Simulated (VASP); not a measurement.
# NiF3 (R-3c) in VASP: single point with r2SCAN

Aim: the single point of NiF3 with r2SCAN.

All numbers are computed with VASP 6.6.1; they aren't measurements. Logs are shortened: lines on timing, memory, paths and dates and some standing lists are left out, and cuts for length are marked.

## 1. The cell of the first run

The structure is trigonal, space group R-3c (No. 167). The conventional cell has a = 4.983 Å, b = 4.983 Å, c = 13.206 Å, α = 90.00°, β = 90.00°, γ = 120.00°. Ni (site symmetry -3) has 6 F at 1.90 Å within 2.5 Å. Within 2.5 Å of F (site symmetry 2) lie 2 Ni at 1.90 Å.

## 2. Single point, r2SCAN

POSCAR

```
NiF3
1.0
    2.4916369600      4.3156390100      0.0000000000
   -2.4916369600      4.3156390100      0.0000000000
    0.0000000000     -2.8770930100      4.4020567900
Ni F
2 6
Direct
    0.0000000000      0.0000000000      0.0000000000
    0.5000000000      0.5000000000      0.5000000000
    0.8653000000      0.6347000000      0.7500000000
    0.2500000000      0.8653000000      0.7500000000
    0.6347000000      0.2500000000      0.7500000000
    0.1347000000      0.3653000000      0.2500000000
    0.7500000000      0.1347000000      0.2500000000
    0.3653000000      0.7500000000      0.2500000000
```

INCAR.step1

```
SYSTEM = NiF3
PREC = Accurate ; ENCUT = 520
ISMEAR = -5 ; SIGMA = 0.1
LREAL = .FALSE. ; LASPH = .TRUE.
NELM = 100 ; LMAXMIX = 4
GGA = PE ; ALGO = Normal
EDIFF = 1E-4 ; LWAVE = .TRUE.
LCHARG = .FALSE.
```

INCAR.step2

```
SYSTEM = NiF3
PREC = Accurate ; ENCUT = 520
EDIFF = 1E-7 ; ISMEAR = -1
SIGMA = 0.1 ; LREAL = .FALSE.
LASPH = .TRUE. ; NELM = 100
ALGO = Normal ; ISIF = 2
LWAVE = .FALSE. ; LCHARG = .FALSE.
LMAXMIX = 4 ; METAGGA = R2SCAN
LMIXTAU = .TRUE. ; LORBIT = 11
ISTART = 1
```

KPOINTS

```
Automatic mesh
0
G
  5 5 5
  0 0 0
```

Potentials or basis: VASP PAW PBE potentials, release 64 (Ni, F).

Command:

```bash
$ cat potpaw_PBE.64/Ni/POTCAR potpaw_PBE.64/F/POTCAR > POTCAR
$ cp INCAR.step1 INCAR
$ mpirun -np 1 vasp_std > vasp.out
$ cp INCAR.step2 INCAR
$ mpirun -np 1 vasp_std > vasp.out
```

OUTCAR:

```text
SYSTEM = NiF3
   PREC = Accurate
   ENCUT = 520
   EDIFF = 1E-7
   ISMEAR = -1
   LREAL = .FALSE.
   LASPH = .TRUE.
   NELM = 100
   ISIF = 2
   METAGGA = R2SCAN
   LORBIT = 11
   ISTART = 1

 ion  position               nearest neighbor table
   1  0.000  0.000  0.000-   3 1.90   6 1.90   4 1.90   7 1.90   5 1.90   8 1.90
   2  0.500  0.500  0.500-   3 1.90   6 1.90   5 1.90   8 1.90   7 1.90   4 1.90
   3  0.865  0.635  0.750-   1 1.90   2 1.90
   4  0.250  0.865  0.750-   1 1.90   2 1.90
   5  0.635  0.250  0.750-   2 1.90   1 1.90
   6  0.135  0.365  0.250-   1 1.90   2 1.90
   7  0.750  0.135  0.250-   1 1.90   2 1.90
   8  0.365  0.750  0.250-   2 1.90   1 1.90

  LATTYP: Found a trigonal (rhomboedric) cell.
 ALAT       =     5.2588756704
 COS(alpha) =     0.5510337267

  Lattice vectors:

 A1 = (   2.4916369600,   1.4385460000,   4.4020567900)
 A2 = (  -2.4916369600,   1.4385460000,   4.4020567900)
 A3 = (   0.0000000000,  -2.8770930100,   4.4020567900)

Analysis of symmetry for initial positions (statically):
=====================================================================
 Subroutine PRICEL returns:
 Original cell was already a primitive cell.

 Routine SETGRP: Setting up the symmetry group for a
 trigonal (rhombohedral) supercell.

 Subroutine GETGRP returns: Found 12 space group operations
 (whereof  6 operations were pure point group operations)
 out of a pool of 12 trial point group operations.

The static configuration has the point symmetry S_6 .
 The point group associated with its full space group is D_3d.

Analysis of symmetry for dynamics (positions and initial velocities):
=====================================================================
 Subroutine PRICEL returns:
 Original cell was already a primitive cell.

 Routine SETGRP: Setting up the symmetry group for a
 trigonal (rhombohedral) supercell.

 Subroutine GETGRP returns: Found 12 space group operations
 (whereof  6 operations were pure point group operations)
 out of a pool of 12 trial point group operations.

The dynamic configuration has the point symmetry S_6 .
 The point group associated with its full space group is D_3d.

 Subroutine INISYM returns: Found 12 space group operations
 (whereof  6 operations are pure point group operations),
 and found     1 'primitive' translations

----------------------------------------------------------------------------------------

                                     Primitive cell

  volume of cell :      94.6707

  direct lattice vectors                    reciprocal lattice vectors
     2.491636960  4.315639010  0.000000000     0.200671289  0.115857698  0.075722188
    -2.491636960  4.315639010  0.000000000    -0.200671289  0.115857698  0.075722188
     0.000000000 -2.877093010  4.402056790     0.000000000  0.000000000  0.227166538

  length of vectors
     4.983271496  4.983271496  5.258875181     0.243774121  0.243774121  0.227166538

  position of ions in fractional coordinates (direct lattice)
     0.000000000  0.000000000  0.000000000
     0.500000000  0.500000000  0.500000000
     0.865300000  0.634700000  0.750000000
     0.250000000  0.865300000  0.750000000
     0.634700000  0.250000000  0.750000000
     0.134700000  0.365300000  0.250000000
     0.750000000  0.134700000  0.250000000
     0.365300000  0.750000000  0.250000000

  ion indices of the primitive-cell ions
   primitive index   ion index
                 1           1
                 2           2
                 3           3
                 4           4
                 5           5
                 6           6
                 7           7
                 8           8

----------------------------------------------------------------------------------------

 KPOINTS: Automatic mesh

Automatic generation of k-mesh.
 Grid dimensions read from file:
 generate k-points for:    5    5    5

 Generating k-lattice:

  Cartesian coordinates                     Fractional coordinates (reciprocal lattice)
     0.040134258  0.023171540  0.015144438     0.200000000 -0.000000000  0.000000000
    -0.040134258  0.023171540  0.015144438    -0.000000000  0.200000000  0.000000000
     0.000000000  0.000000000  0.045433308     0.000000000  0.000000000  0.200000000

  Length of vectors
     0.048754824  0.048754824  0.045433308

  Shift w.r.t. Gamma in fractional coordinates (k-lattice)
     0.000000000  0.000000000  0.000000000

 Subroutine IBZKPT returns following result:
 ===========================================

 Found     19 irreducible k-points:

 Following reciprocal coordinates:
            Coordinates               Weight
  0.000000  0.000000  0.000000      1.000000
  0.200000  0.000000  0.000000      6.000000
  0.400000  0.000000  0.000000      6.000000
  0.200000  0.200000  0.000000      6.000000
  0.400000  0.200000 -0.000000     12.000000
 -0.400000  0.200000 -0.000000     12.000000
[... 11 lines left out ...]
  0.000000  0.000000  0.400000      2.000000
  0.200000  0.000000  0.400000      6.000000
   k-points           NKPTS =     19   k-points in BZ     NKDIM =     19   number of bands    NBANDS=     37
   number of dos      NEDOS =    301   number of ions     NIONS =      8
   total plane-waves  NPLWV =  64000
   dimension x,y,z NGX =    40 NGY =   40 NGZ =   40
   dimension x,y,z NGXF=    80 NGYF=   80 NGZF=   80
   ions per type =               2   6
   NGX,Y,Z   is equivalent  to a cutoff of  13.34, 13.34, 12.64 a.u.
   NGXF,Y,Z  is equivalent  to a cutoff of  26.69, 26.69, 25.29 a.u.
 SYSTEM =  NiF3
   PREC   = accura    normal or accurate (medium, high low for compatibility)
   ISTART =      1    job   : 0-new  1-cont  2-samecut
   ICHARG =      0    charge: 1-file 2-atom 10-const
   ISPIN  =      1    spin polarized calculation?
   LNONCOLLINEAR =      F non collinear calculations
   LSORBIT =      F    spin-orbit coupling
   LASPH  =      T    aspherical Exc in radial PAW
   ENCUT  =  520.0 eV  38.22 Ry    6.18 a.u.   9.27  9.27  9.78*2*pi/ulx,y,z
   NELM   =    100;   NELMIN=  2; NELMDL=  0     # of ELM steps
   EDIFF  = 0.1E-06   stopping-criterion for ELM
   LREAL  =      F    real-space projection
   EDIFFG = 0.1E-05   stopping-criterion for IOM
   NSW    =      0    number of steps for IOM
   IBRION =     -1    ionic relax: 0-MD 1-quasi-New 2-CG
   NFREE  =      0    steps in history (QN), initial steepest desc. (CG)
   ISIF   =      2    stress and relaxation
   ISYM   =      2    0-nonsym 1-usesym 2-fastsym
   POTIM  = 0.5000    time-step for ionic-motion
   TEBEG  =    0.0;   TEEND  =   0.0 temperature during run
   PSTRESS=    0.0 pullay stress
   NELECT =      62.0000    total number of electrons
   NUPDOWN=      -1.0000    fix difference up-down
   EMIN   =  10.00;   EMAX   =-10.00  energy-range for DOS
   EFERMI =   0.00;   METHOD = LEGACY
   ISMEAR =    -1;   SIGMA  =   0.10  broadening in eV -4-tet -1-fermi 0-gaus
   EFERMI_NEDOS =   21; number of points for ismear=-14 and -15
   IALGO  =     38    algorithm
   IMIX   =      4    mixing-type and parameters
     AMIX     =   0.40;   BMIX     =  1.00
     AMIX_MAG =   1.60;   BMIX_MAG =  1.00
  volume/ion in A,a.u.               =      11.83        79.86
  Fermi-wavevector in a.u.,A,eV,Ry     =   1.421675  2.686576 27.499536  2.021159
  Thomas-Fermi vector in A             =   2.542459
   LORBIT       =     11    0 simple, 1 ext, 2 COOP (PROOUT), +10 PAW based schemes
   METAGGA = R2SCAN    functional components
   LHFCALC =     F    Hartree Fock is set to
   AEXX    =    0.0000 exact exchange contribution
   IVDW    =     0    specifies the selected vdW correction
   LEPSILON=     F    determine dielectric tensor
   LRPA    =     F    only Hartree local field effects (RPA)
 non-spin polarized calculation
  energy-cutoff  :      520.00
  volume of cell :       94.67
 maximum number of plane-waves:      2573
 NGX is ok and might be reduce to    40
   NGX = 19   NGY = 19   NGZ = 19

 number of electron      61.9999992 magnetization

 Free energy of the ion-electron system (eV)
  ---------------------------------------------------
  ext. energy  EPLUGINS =         0.00000000
  ---------------------------------------------------
  free energy    TOTEN  =       -56.75792191 eV

  energy without entropy =      -56.60896481  energy(sigma->0) =      -56.68344336

 E-fermi :  -0.5508     XC(G=0): -10.3577

 val. band max:       -0.5919916744   @ k =   0.2000   0.2000   0.0000
 cond. band min:      -0.5340482249   @ k =  -0.4000   0.2000  -0.0000
 fundamental gap:      0.0579434495
 Fermi energy:        -0.5507786815

 k-point     1 :       0.0000    0.0000    0.0000
  band No.  band energies     occupation
      1     -24.5762      2.00000
      2     -23.7564      2.00000
      3     -23.7125      2.00000
      4     -23.7125      2.00000
      5     -23.6844      2.00000
      6     -23.6844      2.00000
[... 29 lines left out ...]
     36      12.4995      0.00000
     37      13.5769      0.00000

 k-point     2 :       0.2000    0.0000    0.0000
  band No.  band energies     occupation
      1     -24.4976      2.00000
      2     -23.8078      2.00000
      3     -23.7429      2.00000
      4     -23.7231      2.00000
      5     -23.6875      2.00000
      6     -23.6811      2.00000
[... 29 lines left out ...]
     36      12.4538      0.00000
     37      12.8100      0.00000
[... 638 lines left out ...]
     36      10.0199      0.00000
     37      13.5997      0.00000

 k-point    19 :       0.2000    0.0000    0.4000
  band No.  band energies     occupation
      1     -24.1832      2.00000
      2     -24.1194      2.00000
      3     -23.7723      2.00000
      4     -23.7386      2.00000
      5     -23.6876      2.00000
      6     -23.6666      2.00000
[... 29 lines left out ...]
     36       9.8423      0.00000
     37      12.3769      0.00000

------------------------ aborting loop because EDIFF is reached ----------------------------------------

  FORCE on cell =-STRESS in cart. coord.  units (eV):
  Direction    XX          YY          ZZ          XY          YZ          ZX
  --------------------------------------------------------------------------------------
  -------------------------------------------------------------------------------------
  Total       -5.6788335     -5.6788262     -6.1018184      0.0000000      0.0000005      0.0000000
  in kB      -96.1068201    -96.1066955   -103.2652855      0.0000000      0.0000079      0.0000000
  external PRESSURE =     -98.4929337 kB  Pullay stress =       0.0000000 kB

 VOLUME and BASIS-vectors are now :
 -----------------------------------------------------------------------------
  energy-cutoff  :      520.00
  volume of cell :       94.67
      direct lattice vectors                 reciprocal lattice vectors
     2.491636960  4.315639010  0.000000000     0.200671289  0.115857698  0.075722188
    -2.491636960  4.315639010  0.000000000    -0.200671289  0.115857698  0.075722188
     0.000000000 -2.877093010  4.402056790     0.000000000  0.000000000  0.227166538

 POSITION                                       TOTAL-FORCE (eV/Angst)
 -----------------------------------------------------------------------------------
      0.00000      0.00000      0.00000         0.000000      0.000000     -0.000000
      0.00000      2.87709      2.20103         0.000000     -0.000000     -0.000000
      0.57457      4.31564      3.30154        -0.316911     -0.000000     -0.000000
     -1.53310      2.65541      3.30154         0.158455     -0.274453      0.000000
      0.95853      1.66023      3.30154         0.158455      0.274453      0.000000
     -0.57457      1.43855      1.10051         0.316911     -0.000000      0.000000
      1.53310      3.09877      1.10051        -0.158455      0.274453     -0.000000
     -0.95853      4.09396      1.10051        -0.158455     -0.274453     -0.000000
 -----------------------------------------------------------------------------------
    total drift:                               -0.000000      0.000000      0.000000

  FREE ENERGIE OF THE ION-ELECTRON SYSTEM (eV)
  ---------------------------------------------------
  free  energy   TOTEN  =       -56.7579219131 eV

  energy  without entropy=      -56.6089648076  energy(sigma->0) =      -56.68344336

 total charge

# of ion       s       p       d       tot
------------------------------------------
    1        0.354   0.529   8.039   8.922
    2        0.354   0.529   8.039   8.922
    3        1.745   4.327   0.000   6.071
    4        1.745   4.327   0.000   6.071
    5        1.745   4.327   0.000   6.071
    6        1.745   4.327   0.000   6.071
    7        1.745   4.327   0.000   6.071
    8        1.745   4.327   0.000   6.071
--------------------------------------------------
tot         11.176  27.018  16.078  54.273
```

Run time: 6.3 min. Hardware: 1 thread of AMD EPYC 7R13 (Zen 3), shared host; peak memory 0.24 GiB.

What came out:

```yaml
Free_energy: -56.7579 eV
Pressure: -9.8 GPa
Largest_force: 0.317 eV/Å
Band_gap_on_the_k_mesh: zero (bands 31 and 32 overlap by 0.56 eV)
Valence_electrons_inside_the_program's_atomic_spheres: Ni 8.92; F 6.07
```

Forces in eV/Å, atoms in the order of the input:
```
Ni   0.000  0.000  0.000
Ni   0.000  0.000  0.000
F   -0.317  0.000  0.000
F    0.158 -0.274  0.000
F    0.158  0.274  0.000
F    0.317  0.000  0.000
F   -0.158  0.274  0.000
F   -0.158 -0.274  0.000
```

Caveat: the cell stands under tension; the PAW data sets were made with another functional, which shifts forces and pressure a little; the run has no spin polarisation; semilocal functionals often make such compounds metallic where correlation or magnetic order opens a gap, which also shifts bond lengths. Spin polarisation is off, so any magnetic state and its effect on volume and gap are missing.

The gap in the log of VASP goes by the Fermi energy; the results here count the filled bands.